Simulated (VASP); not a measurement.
Method: r2SCAN+rVV10, VASP's PBE PAW potentials (set 64) (plane waves; VASP 6.6.1).

VASP ran on this input.

**KPOINTS**
```
Automatic mesh
0
Gamma
16 16 16
0 0 0
```

POSCAR:
```
Hf
3.0534750
 -0.5773502427   0.5773502427   0.5773502427
  0.5773502427  -0.5773502427   0.5773502427
  0.5773502427   0.5773502427  -0.5773502427
Hf
1
Cart
  0.0000000000   0.0000000000   0.0000000000
```

INCAR:
```
! general
SYSTEM   = Hf
PREC     = Accurate
ENCUT    = 400   ! plane-wave cut-off (eV)
LREAL    = .False.   ! projection in real space or not
LASPH    = .True.   ! aspherical one-centre terms

! electronic loop
EDIFF    = 1E-7
NELM     = 100
ALGO     = Normal   ! blocked Davidson
LMAXMIX  = 6   ! l cut-off of mixed one-centre charges
LMIXTAU  = .True.

! smearing
ISMEAR   = -5   ! tetrahedra, Bloechl

! functional
METAGGA  = R2SCAN
LUSE_VDW = .True.
BPARAM   = 11.95
CPARAM   = 0.0093

! ions
ISIF     = 2   ! forces and stress, cell fixed

! output
LWAVE    = .False.
LCHARG   = .False.
LORBIT   = 11
NEDOS    = 601   ! DOS grid
```

**KPOINTS_OPT**
```
k-points along high-symmetry lines
10
Line-mode
Reciprocal
  0.000000   0.000000   0.000000 ! GAMMA
  0.500000  -0.500000   0.500000 ! H

  0.500000  -0.500000   0.500000 ! H
  0.000000   0.000000   0.500000 ! N

  0.000000   0.000000   0.500000 ! N
  0.000000   0.000000   0.000000 ! GAMMA

  0.000000   0.000000   0.000000 ! GAMMA
  0.250000   0.250000   0.250000 ! P

  0.250000   0.250000   0.250000 ! P
  0.500000  -0.500000   0.500000 ! H

  0.250000   0.250000   0.250000 ! P
  0.000000   0.000000   0.500000 ! N
```

POTCAR, in this order: Hf_pv (PBE.64 set). Program: vasp_std.

The resulting files:

### OSZICAR
```
       N       E                     dE             d eps       ncg     rms          rms(c)
DAV:   1    -0.332006484827E+02   -0.33201E+02   -0.54470E+03  2690   0.870E+02
DAV:   2    -0.474128210841E+02   -0.14212E+02   -0.13881E+02  3976   0.120E+02
DAV:   3    -0.476164142661E+02   -0.20359E+00   -0.19910E+00  3014   0.111E+01
DAV:   4    -0.476177927372E+02   -0.13785E-02   -0.13646E-02  3343   0.886E-01
DAV:   5    -0.476178029864E+02   -0.10249E-04   -0.99662E-05  3036   0.460E-02    0.494E+01
DAV:   6    -0.443588110769E+02    0.32590E+01   -0.73936E-01  2713   0.856E+00    0.261E+01
DAV:   7    -0.450717172336E+02   -0.71291E+00   -0.40413E-01  2623   0.690E+00    0.733E+00
DAV:   8    -0.440163608721E+02    0.10554E+01   -0.44022E-01  2649   0.682E+00    0.561E+00
DAV:   9    -0.447620736649E+02   -0.74571E+00   -0.33534E-01  2638   0.417E+00    0.243E+00
DAV:  10    -0.447518274430E+02    0.10246E-01   -0.10866E-02  2699   0.115E+00    0.498E-01
DAV:  11    -0.447661689362E+02   -0.14341E-01   -0.98741E-03  2625   0.902E-01    0.338E-01
DAV:  12    -0.447673444170E+02   -0.11755E-02   -0.37120E-03  2619   0.763E-01    0.610E-01
DAV:  13    -0.447662540151E+02    0.10904E-02   -0.10380E-03  2675   0.331E-01    0.185E-01
DAV:  14    -0.447661015947E+02    0.15242E-03   -0.11475E-04  2712   0.101E-01    0.290E-02
DAV:  15    -0.447661242902E+02   -0.22695E-04   -0.34926E-05  2756   0.622E-02    0.278E-02
DAV:  16    -0.447661309874E+02   -0.66973E-05   -0.67431E-06  2776   0.308E-02    0.752E-02
DAV:  17    -0.447661224740E+02    0.85134E-05   -0.68559E-06  2770   0.288E-02    0.704E-03
DAV:  18    -0.447661258599E+02   -0.33858E-05   -0.39373E-07  2818   0.730E-03    0.128E-02
DAV:  19    -0.447661252166E+02    0.64326E-06   -0.60058E-09  1366   0.101E-03    0.991E-03
DAV:  20    -0.447661252737E+02   -0.57058E-07   -0.91695E-09  1342   0.949E-04
   1 F= -.44766125E+02 E0= -.44766125E+02  d E =0.000000E+00
       N       E                     dE             ncg
```

OUTCAR:
```
------------------------ aborting loop because EDIFF is reached ----------------------------------------
  FORCE on cell =-STRESS in cart. coord.  units (eV):
  Direction    XX          YY          ZZ          XY          YZ          ZX
  --------------------------------------------------------------------------------------
  Total       -0.0222367     -0.0222367     -0.0222367     -0.0000000     -0.0000000      0.0000000
  in kB       -1.6256208     -1.6256208     -1.6256208     -0.0000000     -0.0000000      0.0000000
  external PRESSURE =      -1.6256208 kB  Pullay stress =       0.0000000 kB
  volume of cell :       21.92
      direct lattice vectors                 reciprocal lattice vectors
    -1.762924532  1.762924532  1.762924532     0.000000000  0.283619628  0.283619628
     1.762924532 -1.762924532  1.762924532     0.283619628  0.000000000  0.283619628
     1.762924532  1.762924532 -1.762924532     0.283619628  0.283619628  0.000000000
 POSITION                                       TOTAL-FORCE (eV/Angst)
 -----------------------------------------------------------------------------------
      0.00000      0.00000      0.00000         0.000000     -0.000000     -0.000000
 -----------------------------------------------------------------------------------
    total drift:                                0.000000     -0.000000     -0.000000
  FREE ENERGIE OF THE ION-ELECTRON SYSTEM (eV)
  ---------------------------------------------------
  free  energy   TOTEN  =       -44.7661252737 eV

  energy  without entropy=      -44.7661252737  energy(sigma->0) =      -44.76612527

 total charge

# of ion       s       p       d       tot
------------------------------------------
    1        0.395   6.413   1.568   8.376
```
(Selected blocks of OUTCAR.)

For a metal the tetrahedron method with Blöchl corrections gives inexact stress and forces.

The structure comes from a measured Hf entry (Im-3m) of the Crystallography Open Database, whose conditions weren't checked. Bcc is hafnium's high-temperature phase (at room temperature the metal is hcp), and here symmetry holds it in a static calculation. It was relaxed first, which changed the volume by -7 %; thermal expansion isn't included.
